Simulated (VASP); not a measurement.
Level of theory: PBE GGA, VASP's PBE PAW potentials (set 64) (plane waves; VASP).

Input for VASP

### INCAR
```
ALGO=Normal
EDIFF=1E-8
ENCUT=500
GGA=PE
ISMEAR=0
LASPH=.TRUE.
LCHARG=.FALSE.
LREAL=.FALSE.
LWAVE=.TRUE.
NELM=100
PREC=Normal
SIGMA=0.01
SYSTEM=KF
```

### KPOINTS
```
Automatic mesh
0
Gamma
6 6 6
0 0 0
```

POSCAR:
```
KF
1
    0.0000000000     2.6750000000     2.6750000000
    2.6750000000     0.0000000000     2.6750000000
    2.6750000000     2.6750000000     0.0000000000
K F
1 1
Direct
  0.0000000000   0.0000000000   0.0000000000
  0.5000000000   0.5000000000   0.5000000000
```

POTCAR, in this order: K_sv_GW F_GW_new (PBE.64 set). Program: vasp_std.

What VASP printed:

OSZICAR:
```
       N       E                     dE             d eps       ncg     rms          rms(c)
DAV:   1     0.215989986301E+03    0.21599E+03   -0.69258E+03   384   0.126E+03
DAV:   2     0.809119704518E+01   -0.20790E+03   -0.19326E+03   604   0.503E+02
DAV:   3    -0.118677345380E+02   -0.19959E+02   -0.19419E+02   616   0.167E+02
DAV:   4    -0.123425533854E+02   -0.47482E+00   -0.47313E+00   616   0.258E+01
DAV:   5    -0.123534975207E+02   -0.10944E-01   -0.10941E-01   508   0.357E+00    0.664E+00
DAV:   6    -0.108442574667E+02    0.15092E+01   -0.48460E+00   640   0.355E+01    0.422E+00
DAV:   7    -0.107886853592E+02    0.55572E-01   -0.20923E-01   608   0.548E+00    0.233E+00
DAV:   8    -0.107647067462E+02    0.23979E-01   -0.66148E-02   496   0.498E+00    0.335E-01
DAV:   9    -0.107673068405E+02   -0.26001E-02   -0.95751E-03   620   0.112E+00    0.130E-01
DAV:  10    -0.107674575936E+02   -0.15075E-03   -0.10611E-03   620   0.433E-01    0.555E-02
DAV:  11    -0.107675732191E+02   -0.11563E-03   -0.55310E-04   632   0.288E-01    0.470E-02
DAV:  12    -0.107675245962E+02    0.48623E-04   -0.18433E-04   636   0.179E-01    0.545E-03
DAV:  13    -0.107675256800E+02   -0.10838E-05   -0.68488E-06   508   0.314E-02    0.255E-03
DAV:  14    -0.107675256571E+02    0.22900E-07   -0.39112E-07   608   0.762E-03    0.517E-04
DAV:  15    -0.107675257094E+02   -0.52278E-07   -0.93964E-08   620   0.446E-03    0.990E-04
DAV:  16    -0.107675256857E+02    0.23689E-07   -0.46013E-08   624   0.298E-03    0.151E-04
DAV:  17    -0.107675256900E+02   -0.43453E-08   -0.73107E-10   356   0.362E-04
   1 F= -.10767526E+02 E0= -.10767526E+02  d E =-.818482E-48
```

**OUTCAR**
```
------------------------ aborting loop because EDIFF is reached ----------------------------------------
  FORCE on cell =-STRESS in cart. coord.  units (eV):
  Direction    XX          YY          ZZ          XY          YZ          ZX
  --------------------------------------------------------------------------------------
  Total       -0.3451259     -0.3451259     -0.3451259      0.0000000     -0.0000000      0.0000000
  in kB      -14.4439770    -14.4439770    -14.4439770      0.0000000     -0.0000000      0.0000000
  external PRESSURE =     -14.4439770 kB  Pullay stress =       0.0000000 kB
  volume of cell :       38.28
      direct lattice vectors                 reciprocal lattice vectors
     0.000000000  2.675000000  2.675000000    -0.186915888  0.186915888  0.186915888
     2.675000000  0.000000000  2.675000000     0.186915888 -0.186915888  0.186915888
     2.675000000  2.675000000  0.000000000     0.186915888  0.186915888 -0.186915888
  FREE ENERGIE OF THE ION-ELECTRON SYSTEM (eV)
  ---------------------------------------------------
  free  energy   TOTEN  =       -10.7675256900 eV

  energy  without entropy=      -10.7675256900  energy(sigma->0) =      -10.76752569
```
(Selected blocks of OUTCAR.)

The compound is KF in the rock salt structure. The cell was not relaxed at this level. The printed pressure includes Pulay stress from the finite cutoff (500 eV), which makes it too negative (the zero under "Pullay stress" is only an input setting), so its sign doesn't show that PBE would shrink the cell.
